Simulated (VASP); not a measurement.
VASP runs on TiAl (L1_0) share one base input (PBE GGA, plane waves, VASP's PBE PAW potentials (set 64)) and change the settings named in each case.

**KPOINTS**
```
Regular mesh
0
G
12 12 8
0 0 0
```

**POSCAR**
```
TiAl
1
    2.8293100000     0.0000000000     0.0000000000
    0.0000000000     2.7842810000     0.0000000000
    0.0000000000     0.0000000000     3.9676390000
Ti Al
1 1
Direct
  0.0000000000   0.0000000000   0.0000000000
  0.5242410000   0.5000000000   0.5000000000
```

**INCAR**
```
LWAVE  =  F
SIGMA  =  0.1   # width (eV)
ALGO  =  Normal
PREC  =  Accurate
LMAXMIX  =  4   # l cut-off of mixed one-centre charges
LASPH  =  T   # aspherical one-centre terms
NELM  =  100
LCHARG  =  F
EDIFF  =  1E-6   # SCF stop (eV)
SYSTEM  =  TiAl
ENCUT  =  400   # plane-wave cut-off (eV)
GGA  =  PE   # PBE
ISMEAR  =  1   # Methfessel-Paxton
LREAL  =  F   # projection in real space or not
ISIF  =  2
```

POTCAR, in this order: Ti_sv Al (PBE.64 set). Program: vasp_std.

| change | E(σ→0) (eV/atom) | pressure (GPa) | largest force (eV/Å) | −TS (eV) |
|---|---|---|---|---|
| base run | -6.1782 | 4.36 | 0.349 | 0.0007 |
| GGA = PS | -6.6152 | ___ | ___ | 0.0007 |
| IVDW = 12 | -6.6792 | -0.99 | 0.348 | 0.0007 |
| GGA removed, LMIXTAU = .TRUE., METAGGA = R2SCAN | -10.2806 | ___ | ___ | ___ |
| IVDW = 11 | -6.5343 | -0.04 | 0.342 | 0.0007 |
| AGGAC = 0.0, GGA = BO, LUSE_VDW = .TRUE., PARAM1 = 0.1833333333, PARAM2 = 0.22 | -3.9279 | 3.68 | 0.328 | 0.0008 |
| GGA = RE | -5.9084 | 6.41 | 0.357 | 0.0006 |

Question: Some entries are withheld; supply them.

Answer: 
- GGA removed, LMIXTAU = .TRUE., METAGGA = R2SCAN, pressure (GPa): 3.47
- GGA removed, LMIXTAU = .TRUE., METAGGA = R2SCAN, largest force (eV/Å): 0.379
- GGA removed, LMIXTAU = .TRUE., METAGGA = R2SCAN, −TS (eV): 0.0002
- GGA = PS, pressure (GPa): 0.98
- GGA = PS, largest force (eV/Å): 0.344

Energies of different potentials or functionals have different zeros.

Left out are runs that ran out of time, are held back, or changed the cell or the kind of run, fixed moments of cells without a moment, rows past the twelfth, gaps on odd meshes, pressures of charged cells and columns that move by less than the noise.

The compound is TiAl in the L1_0 structure. The cell was not relaxed at this level, it is distorted from the ideal structure. The electron count is odd and the run is not spin-polarised, which forces a metal.
